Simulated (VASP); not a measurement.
Here is the system:

```
CELL_PARAMETERS angstrom
      1.58977    -2.75356     0.00000
      1.58977     2.75356     0.00000
      0.00000     0.00000     5.12533
ATOMIC_POSITIONS crystal
  Zr 0.33333 0.66667 0.25000
  Zr 0.66667 0.33333 0.75000
```

These are PBEsol GGA, VASP's PBE PAW potentials (set 64) (plane waves; VASP 6.6.1) values and carry that method's errors. Run with 480 eV cut-off, 18×18×10 Γ-centred mesh, first-order Methfessel-Paxton smearing of 0.10 eV, potentials Zr_sv.

Each row applies one change to this cell, which was relaxed at other settings and keeps the small stress of the first row; at a fixed cut-off the stress holds a Pulay part, so it need not integrate to ΔE exactly. Stress is in GPa, positive when the cell is compressed.

```tsv
change	ΔE (meV/atom)	σxx	σyy	σzz	largest shear component, with its sign (GPa)	largest force (eV/Å)
none	0.0	0.34	0.34	-0.11	0.00	0.000
uniaxial strain of +0.5 % along x with the ions relaxed	0.0	-0.42	0.04	-0.48	0.00	0.005
uniaxial strain of -0.5 % along x with the ions relaxed	0.5	1.12	0.65	0.26	0.00	0.005
uniaxial strain of +1.0 % along x with the ions relaxed	0.5	-1.12	-0.31	-0.84	0.00	0.003
uniaxial strain of -1.0 % along x with the ions relaxed	1.6	1.80	1.06	0.64	0.00	0.003
uniaxial strain of +1.5 % along x with the ions relaxed	1.5	-1.81	-0.63	-1.19	0.00	0.004
uniaxial strain of -1.5 % along x with the ions relaxed	3.1	2.52	1.41	1.03	0.00	0.003
uniaxial strain of +2.0 % along x with the ions relaxed	2.9	-2.48	-0.96	-1.55	0.00	0.004
uniaxial strain of -2.0 % along x with the ions relaxed	5.1	3.22	1.76	1.42	0.00	0.001
uniaxial strain of +2.5 % along x with the ions relaxed	4.9	-3.13	-1.30	-1.89	0.00	0.004
uniaxial strain of -2.5 % along x with the ions relaxed	7.6	3.90	2.11	1.81	0.00	0.001
uniaxial strain of +3.0 % along x with the ions relaxed	7.2	-3.74	-1.64	-2.24	0.00	0.004
uniaxial strain of -3.0 % along x with the ions relaxed	10.6	4.62	2.47	2.19	0.00	0.001
```

Failed runs are left out, and for metals the shear rows, which the mesh's noise covers.

The compound is Zr in the hcp structure.
